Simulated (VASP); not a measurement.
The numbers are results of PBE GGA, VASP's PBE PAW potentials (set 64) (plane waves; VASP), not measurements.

A VASP calculation is set up with these files.

INCAR:
```
ALGO=Normal
DIPOL=0.5 0.5 0.5
EDIFF=1E-6
ENCUT=400
GGA=PE
IDIPOL=3
ISMEAR=0
LASPH=.TRUE.
LCHARG=.FALSE.
LDIPOL=.TRUE.
LMAXMIX=4
LORBIT=11
LREAL=.FALSE.
LVHAR=.TRUE.
LWAVE=.FALSE.
NELM=100
NELMIN=4
PREC=Normal
SIGMA=0.05
SYSTEM=BaTe(110) slab
```

### POSCAR
```
BaTe(110) slab
1.0
  5.0125986601   0.0000000000   0.0000000000
  0.0000000000   7.0888856786   0.0000000000
  0.0000000000   0.0000000000  30.2282663044
Ba Te
6 6
Cartesian
  0.0000000000   0.0000000000   9.0235739548
  2.5062993301   3.5444428393  11.2297106342
  0.0000000000   0.0000000000  13.9087491395
  2.5062993301   3.5444428393  16.3195171649
  0.0000000000   0.0000000000  18.9985556702
  2.5062993301   3.5444428393  21.2046923496
  2.5062993301   0.0000000000  11.3066728673
  0.0000000000   3.5444428393   8.8583173318
  2.5062993301   0.0000000000  16.3523500558
  0.0000000000   3.5444428393  13.8759162486
  2.5062993301   0.0000000000  21.3699489726
  0.0000000000   3.5444428393  18.9215934371
```

KPOINTS:
```
Automatic mesh
0
Gamma
4 3 1
0 0 0
```

POTCAR, in this order: Ba_sv Te (PBE.64 set). Program: vasp_std. Read from the step before: WAVECAR.

Output of the run:

### OSZICAR
```
       N       E                     dE             d eps       ncg     rms          rms(c)
DAV:   1    -0.495677509490E+02   -0.49568E+02   -0.25556E-06   507   0.144E-03    0.165E-04
DAV:   2    -0.495677509603E+02   -0.11292E-07   -0.73873E-08   469   0.494E-04    0.158E-04
DAV:   3    -0.495677509619E+02   -0.15862E-08   -0.19717E-08   469   0.274E-04    0.163E-04
DAV:   4    -0.495677509572E+02    0.46939E-08   -0.84054E-09   432   0.199E-04
   1 F= -.49567751E+02 E0= -.49567751E+02  d E =-.113835E-12
```

**OUTCAR**
```
------------------------ aborting loop because EDIFF is reached ----------------------------------------
  FORCE on cell =-STRESS in cart. coord.  units (eV):
  Direction    XX          YY          ZZ          XY          YZ          ZX
  --------------------------------------------------------------------------------------
  Total        1.9001982     -4.9515253     -0.3558705      0.0000000      0.0000000      0.0000000
  in kB        2.8343622     -7.3857642     -0.5308213      0.0000000      0.0000000      0.0000000
  external PRESSURE =      -1.6940744 kB  Pullay stress =       0.0000000 kB
  volume of cell :     1074.12
      direct lattice vectors                 reciprocal lattice vectors
     5.012598660  0.000000000  0.000000000     0.199497320  0.000000000  0.000000000
     0.000000000  7.088885679  0.000000000     0.000000000  0.141065895  0.000000000
     0.000000000  0.000000000 30.228266304     0.000000000  0.000000000  0.033081619
 POSITION                                       TOTAL-FORCE (eV/Angst)
 -----------------------------------------------------------------------------------
      0.00000      0.00000      9.02357         0.000000      0.000000      0.017432
      2.50630      3.54444     11.22971         0.000000      0.000000      0.016190
      0.00000      0.00000     13.90875         0.000000      0.000000      0.030033
      2.50630      3.54444     16.31952         0.000000      0.000000     -0.030033
      0.00000      0.00000     18.99856         0.000000      0.000000     -0.016190
      2.50630      3.54444     21.20469         0.000000      0.000000     -0.017432
      2.50630      0.00000     11.30667         0.000000      0.000000      0.016863
      0.00000      3.54444      8.85832         0.000000      0.000000     -0.015550
      2.50630      0.00000     16.35235         0.000000      0.000000      0.016461
      0.00000      3.54444     13.87592         0.000000      0.000000     -0.016461
      2.50630      0.00000     21.36995         0.000000      0.000000      0.015550
      0.00000      3.54444     18.92159         0.000000      0.000000     -0.016863
 -----------------------------------------------------------------------------------
    total drift:                                0.000000      0.000000      0.000000
  FREE ENERGIE OF THE ION-ELECTRON SYSTEM (eV)
  ---------------------------------------------------
  free  energy   TOTEN  =       -49.5677509572 eV

  energy  without entropy=      -49.5677509572  energy(sigma->0) =      -49.56775096

 total charge

# of ion       s       p       d       tot
------------------------------------------
    1        2.010   5.593   0.264   7.867
    2        2.009   5.607   0.261   7.878
    3        2.007   5.607   0.250   7.865
    4        2.007   5.607   0.250   7.865
    5        2.009   5.607   0.261   7.878
    6        2.010   5.593   0.264   7.867
    7        1.341   2.125   0.003   3.470
    8        1.345   2.076   0.003   3.424
    9        1.341   2.111   0.003   3.454
   10        1.341   2.111   0.003   3.454
   11        1.345   2.076   0.003   3.424
   12        1.341   2.125   0.003   3.470
--------------------------------------------------
tot         20.106  46.240   1.570  67.916
```
(Selected blocks of OUTCAR.)

File OUTCAR:
```
 val. band max:       -0.7742319074   @ k =   0.0000   0.0000   0.0000

 cond. band min:       0.6554701591   @ k =   0.5000   0.0000   0.0000


 Fermi energy:        -0.5305566602

 k-point     1 :       0.0000    0.0000    0.0000
  band No.  band energies     occupation
      1     -28.9343      2.00000
      2     -28.9343      2.00000
      3     -28.3272      2.00000
      4     -28.3192      2.00000
      5     -27.9673      2.00000
      6     -27.9673      2.00000
      7     -14.2646      2.00000
      8     -14.2644      2.00000
      9     -14.1443      2.00000
     10     -14.1443      2.00000
     11     -13.9994      2.00000
     12     -13.9994      2.00000
     13     -13.6304      2.00000
     14     -13.6080      2.00000
     15     -13.5922      2.00000
     16     -13.5193      2.00000
     17     -13.4948      2.00000
     18     -13.4789      2.00000
     19     -13.2566      2.00000
     20     -13.2560      2.00000
     21     -13.2413      2.00000
     22     -13.2296      2.00000
     23     -13.1186      2.00000
     24     -13.1178      2.00000
     25     -10.6360      2.00000
     26     -10.5809      2.00000
     27     -10.2446      2.00000
     28     -10.2015      2.00000
     29      -9.6414      2.00000
     30      -9.6363      2.00000
     31      -2.8563      2.00000
     32      -2.7556      2.00000
     33      -2.2548      2.00000
     34      -2.2241      2.00000
     35      -2.2104      2.00000
     36      -2.1861      2.00000
     37      -2.1711      2.00000
     38      -2.0136      2.00000
     39      -1.8447      2.00000
     40      -1.7424      2.00000
     41      -1.5534      2.00000
     42      -1.4363      2.00000
     43      -1.2156      2.00000
     44      -1.2078      2.00000
     45      -1.1905      2.00000
     46      -1.1310      2.00000
     47      -0.8232      2.00000
     48      -0.7742      2.00000
     49       0.7314      0.00000
     50       1.1559      0.00000
     51       1.2825      0.00000
...
```

Unless said otherwise, spin-orbit coupling is left out, though it shifts the bands of the heavy elements here.

The cell is a thin slab with vacuum, built from BaTe (rock salt): (110) face.
